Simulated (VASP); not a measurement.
# CdPd (F-43m) in VASP: further runs, part 2 of 2

VASP 6.6.1. Earlier steps stand in the parts before.

**3. Relaxation of cell and atoms, r2SCAN**

File POSCAR:

```
CdPd
1.0
    0.0000000000      3.0020017881      3.0020017881
    3.0020017881      0.0000000000      3.0020017881
    3.0020017881      3.0020017881      0.0000000000
Cd Pd
1 1
Direct
    0.0000000000      0.0000000000      0.0000000000
    0.2500000000      0.2500000000      0.2500000000
```

File INCAR.step1:

```
PREC     = Accurate       # precision mode
ENCUT    = 600            # plane-wave cutoff, eV
ISMEAR   = 1              # smearing method
SIGMA    = 0.1            # smearing width, eV
LREAL    = F              # projectors in reciprocal space
LASPH    = T              # aspherical terms in the spheres
NELM     = 60             # most SCF steps
GGA      = PE             # functional
ALGO     = Normal         # electronic algorithm
EDIFF    = 1E-4           # SCF threshold, eV
LWAVE    = T              # write WAVECAR
LCHARG   = F              # write CHGCAR
```

File INCAR.step2:

```
PREC     = Accurate       # precision mode
ENCUT    = 600            # plane-wave cutoff, eV
EDIFF    = 1E-6           # SCF threshold, eV
ISMEAR   = 1              # smearing method
SIGMA    = 0.1            # smearing width, eV
LREAL    = F              # projectors in reciprocal space
LASPH    = T              # aspherical terms in the spheres
NELM     = 60             # most SCF steps
ALGO     = Normal         # electronic algorithm
ISIF     = 3              # what is computed and relaxed
LWAVE    = F              # write WAVECAR
LCHARG   = F              # write CHGCAR
METAGGA  = R2SCAN         # meta-GGA
LMIXTAU  = T            
IBRION   = 2              # ionic algorithm
NSW      = 80             # ionic steps
EDIFFG   = -0.02          # ionic threshold
ISTART   = 1
```

File KPOINTS:

```
Automatic mesh
0
Gamma
  7 7 7
```

Potentials or basis: VASP PAW PBE potentials, release 64 (Cd, Pd).

Started as:

```
> cat potpaw_PBE.64/Cd/POTCAR potpaw_PBE.64/Pd/POTCAR > POTCAR
> cp INCAR.step1 INCAR
> mpirun -np 1 vasp_std > vasp.out
> cp INCAR.step2 INCAR
> mpirun -np 1 vasp_std > vasp.out
```

OUTCAR:

```text
PREC = Accurate
   ENCUT = 600
   EDIFF = 1E-6
   ISMEAR = 1
   LREAL = F
   LASPH = T
   NELM = 60
   ISIF = 3
   METAGGA = R2SCAN
   IBRION = 2
   NSW = 80
   EDIFFG = -0.02
   ISTART = 1

 ion  position               nearest neighbor table
   1  0.000  0.000  0.000-   2 2.60   2 2.60   2 2.60   2 2.60
   2  0.250  0.250  0.250-   1 2.60   1 2.60   1 2.60   1 2.60

  LATTYP: Found a face centered cubic cell.
 ALAT       =     6.0040035762

  Lattice vectors:

 A1 = (   0.0000000000,   3.0020017881,   3.0020017881)
 A2 = (   3.0020017881,   0.0000000000,   3.0020017881)
 A3 = (   3.0020017881,   3.0020017881,   0.0000000000)

Analysis of symmetry for initial positions (statically):
=====================================================================
 Subroutine PRICEL returns:
 Original cell was already a primitive cell.

 Routine SETGRP: Setting up the symmetry group for a
 face centered cubic supercell.

 Subroutine GETGRP returns: Found 24 space group operations
 (whereof 24 operations were pure point group operations)
 out of a pool of 48 trial point group operations.

The static configuration has the point symmetry T_d .

Analysis of symmetry for dynamics (positions and initial velocities):
=====================================================================
 Subroutine PRICEL returns:
 Original cell was already a primitive cell.

 Routine SETGRP: Setting up the symmetry group for a
 face centered cubic supercell.

 Subroutine GETGRP returns: Found 24 space group operations
 (whereof 24 operations were pure point group operations)
 out of a pool of 48 trial point group operations.

The dynamic configuration has the point symmetry T_d .

 Subroutine INISYM returns: Found 24 space group operations
 (whereof 24 operations are pure point group operations),
 and found     1 'primitive' translations

----------------------------------------------------------------------------------------

                                     Primitive cell

  volume of cell :      54.1082

  direct lattice vectors                    reciprocal lattice vectors
     0.000000000  3.002001788  3.002001788    -0.166555530  0.166555530  0.166555530
     3.002001788  0.000000000  3.002001788     0.166555530 -0.166555530  0.166555530
     3.002001788  3.002001788  0.000000000     0.166555530  0.166555530 -0.166555530

  length of vectors
     4.245471643  4.245471643  4.245471643     0.288482641  0.288482641  0.288482641

  position of ions in fractional coordinates (direct lattice)
     0.000000000  0.000000000  0.000000000
     0.250000000  0.250000000  0.250000000

  ion indices of the primitive-cell ions
   primitive index   ion index
                 1           1
                 2           2

----------------------------------------------------------------------------------------

 KPOINTS: Automatic mesh

Automatic generation of k-mesh.
 Grid dimensions read from file:
 generate k-points for:    7    7    7

 Generating k-lattice:

  Cartesian coordinates                     Fractional coordinates (reciprocal lattice)
    -0.023793647  0.023793647  0.023793647     0.142857143  0.000000000  0.000000000
     0.023793647 -0.023793647  0.023793647     0.000000000  0.142857143  0.000000000
     0.023793647  0.023793647 -0.023793647     0.000000000  0.000000000  0.142857143

  Length of vectors
     0.041211806  0.041211806  0.041211806

  Shift w.r.t. Gamma in fractional coordinates (k-lattice)
     0.000000000  0.000000000  0.000000000

 Subroutine IBZKPT returns following result:
 ===========================================

 Found     20 irreducible k-points:

 Following reciprocal coordinates:
            Coordinates               Weight
  0.000000  0.000000  0.000000      1.000000
  0.142857  0.000000  0.000000      8.000000
  0.285714  0.000000  0.000000      8.000000
  0.428571  0.000000  0.000000      8.000000
  0.142857  0.142857  0.000000      6.000000
  0.285714  0.142857  0.000000     24.000000
[... 12 lines left out ...]
 -0.428571  0.428571  0.142857     24.000000
 -0.285714  0.428571  0.142857     24.000000
   k-points           NKPTS =     20   k-points in BZ     NKDIM =     20   number of bands    NBANDS=     15
   number of dos      NEDOS =    301   number of ions     NIONS =      2
   total plane-waves  NPLWV =  46656
   dimension x,y,z NGX =    36 NGY =   36 NGZ =   36
   dimension x,y,z NGXF=    72 NGYF=   72 NGZF=   72
   ions per type =               1   1
   NGX,Y,Z   is equivalent  to a cutoff of  14.10, 14.10, 14.10 a.u.
   NGXF,Y,Z  is equivalent  to a cutoff of  28.19, 28.19, 28.19 a.u.
 SYSTEM =  unknown system
   PREC   = accura    normal or accurate (medium, high low for compatibility)
   ISTART =      1    job   : 0-new  1-cont  2-samecut
   ICHARG =      0    charge: 1-file 2-atom 10-const
   ISPIN  =      1    spin polarized calculation?
   LNONCOLLINEAR =      F non collinear calculations
   LSORBIT =      F    spin-orbit coupling
   LASPH  =      T    aspherical Exc in radial PAW
   ENCUT  =  600.0 eV  44.10 Ry    6.64 a.u.   8.48  8.48  8.48*2*pi/ulx,y,z
   NELM   =     60;   NELMIN=  2; NELMDL=  0     # of ELM steps
   EDIFF  = 0.1E-05   stopping-criterion for ELM
   LREAL  =      F    real-space projection
   EDIFFG = -.2E-01   stopping-criterion for IOM
   NSW    =     80    number of steps for IOM
   IBRION =      2    ionic relax: 0-MD 1-quasi-New 2-CG
   NFREE  =      1    steps in history (QN), initial steepest desc. (CG)
   ISIF   =      3    stress and relaxation
   ISYM   =      2    0-nonsym 1-usesym 2-fastsym
   POTIM  = 0.5000    time-step for ionic-motion
   TEBEG  =    0.0;   TEEND  =   0.0 temperature during run
   PSTRESS=    0.0 pullay stress
   NELECT =      22.0000    total number of electrons
   NUPDOWN=      -1.0000    fix difference up-down
   EMIN   =  10.00;   EMAX   =-10.00  energy-range for DOS
   EFERMI =   0.00;   METHOD = LEGACY
   ISMEAR =     1;   SIGMA  =   0.10  broadening in eV -4-tet -1-fermi 0-gaus
   EFERMI_NEDOS =   21; number of points for ismear=-14 and -15
   IALGO  =     38    algorithm
   IMIX   =      4    mixing-type and parameters
     AMIX     =   0.40;   BMIX     =  1.00
     AMIX_MAG =   1.60;   BMIX_MAG =  1.00
  volume/ion in A,a.u.               =      27.05       182.57
  Fermi-wavevector in a.u.,A,eV,Ry     =   1.212816  2.291889 20.013105  1.470922
  Thomas-Fermi vector in A             =   2.348288
   LORBIT       =      0    0 simple, 1 ext, 2 COOP (PROOUT), +10 PAW based schemes
   METAGGA = R2SCAN    functional components
   LHFCALC =     F    Hartree Fock is set to
   AEXX    =    0.0000 exact exchange contribution
   IVDW    =     0    specifies the selected vdW correction
   LEPSILON=     F    determine dielectric tensor
   LRPA    =     F    only Hartree local field effects (RPA)
 conjugate gradient relaxation of ions
 non-spin polarized calculation
 Methfessel and Paxton  Order N= 1 SIGMA  =   0.10
  energy-cutoff  :      600.00
  volume of cell :       54.11
 maximum number of plane-waves:      1829
 NGX is ok and might be reduce to    36
   NGX = 17   NGY = 17   NGZ = 17

--------------------------------------- Ionic step        1  -------------------------------------------

 number of electron      22.0000004 magnetization

 Free energy of the ion-electron system (eV)
  ---------------------------------------------------
  ext. energy  EPLUGINS =         0.00000000
  ---------------------------------------------------
  free energy    TOTEN  =       -42.05435485 eV

  energy without entropy =      -42.05224117  energy(sigma->0) =      -42.05365029

 E-fermi :   1.8229     XC(G=0): -10.0206

 val. band max:        1.6279725511   @ k =  -0.4286   0.1429   0.0000
 cond. band min:       1.8246422593   @ k =  -0.4286   0.4286   0.0000
 fundamental gap:      0.1966697082
 Fermi energy:         1.8229023229

 k-point     1 :       0.0000    0.0000    0.0000
  band No.  band energies     occupation
      1      -6.6877      2.00000
      2      -6.6877      2.00000
      3      -6.6877      2.00000
      4      -6.5977      2.00000
      5      -6.5977      2.00000
      6      -3.8600      2.00000
      7      -0.4005      2.00000
      8      -0.4005      2.00000
      9      -0.4005      2.00000
     10       0.2637      2.00000
     11       0.2637      2.00000
     12      10.9806      0.00000
     13      10.9806      0.00000
     14      10.9806      0.00000
     15      11.5358      0.00000
[... 409 lines left out ...]
  energy  without entropy=      -42.0533108731  energy(sigma->0) =      -42.05469337

--------------------------------------- Ionic step        3  -------------------------------------------

 number of electron      22.0000004 magnetization

 Free energy of the ion-electron system (eV)
  ---------------------------------------------------
  ext. energy  EPLUGINS =         0.00000000
  ---------------------------------------------------
  free energy    TOTEN  =       -42.05556254 eV

  energy without entropy =      -42.05347572  energy(sigma->0) =      -42.05486693

 E-fermi :   1.7409     XC(G=0):  -9.9604

 val. band max:        1.5514920894   @ k =  -0.4286   0.1429   0.0000
 cond. band min:       1.7442280040   @ k =  -0.4286   0.4286   0.0000
 fundamental gap:      0.1927359146
 Fermi energy:         1.7409414630

 k-point     1 :       0.0000    0.0000    0.0000
  band No.  band energies     occupation
      1      -6.7481      2.00000
      2      -6.7481      2.00000
      3      -6.7481      2.00000
      4      -6.6588      2.00000
      5      -6.6588      2.00000
      6      -3.8847      2.00000
      7      -0.4504      2.00000
      8      -0.4504      2.00000
      9      -0.4504      2.00000
     10       0.2007      2.00000
     11       0.2007      2.00000
     12      10.8144      0.00000
     13      10.8144      0.00000
     14      10.8145      0.00000
     15      11.3907      0.00000
[... 369 lines left out ...]
  FREE ENERGIE OF THE ION-ELECTRON SYSTEM (eV)
  ---------------------------------------------------
  free  energy   TOTEN  =       -42.0555625350 eV

  energy  without entropy=      -42.0534757171  energy(sigma->0) =      -42.05486693

 reached required accuracy - stopping structural energy minimisation
```

Wall time 2.2 min (1 thread of AMD EPYC 9R45 (Zen 5), shared host); peak memory 0.21 GiB.

Results:

```yaml
Free_energy: -42.0556 eV
Relaxed_volume: 27.36 Å³/atom
Relaxed_cell: a = 4.262 Å, b = 4.262 Å, c = 4.262 Å, α = 60.00°, β = 60.00°, γ = 60.00°
Space_group_after_relaxing_to_0.1_Å: F-43m (No. 216)
Energy_gained_by_relaxing: 0.6 meV/atom
Ionic_steps: 3
Pressure_after_relaxing: 0.0 GPa
Band_gap_on_the_k_mesh: zero (bands 11 and 12 overlap by 0.22 eV)
```

The path:
```csv
step,energy change (eV),largest force (eV/Å),pressure (GPa),volume (Å³)
1,0.0000,0.0000,0.65,54.11
2,-0.0010,0.0000,-0.20,54.97
3,-0.0012,0.0000,0.01,54.73
```

Final structure:
```yaml
crystal:
  lattice:
    - [0.00000, 3.01340, 3.01340]
    - [3.01340, 0.00000, 3.01340]
    - [3.01340, 3.01340, 0.00000]
  atoms:
    - { symbol: Cd, position: [0.00000, 0.00000, 0.00000] }
    - { symbol: Pd, position: [0.25000, 0.25000, 0.25000] }
```

Caveat: the PAW data sets were made with another functional, which shifts forces and pressure a little.

The gap in the log of VASP goes by the Fermi energy; the results here count the filled bands.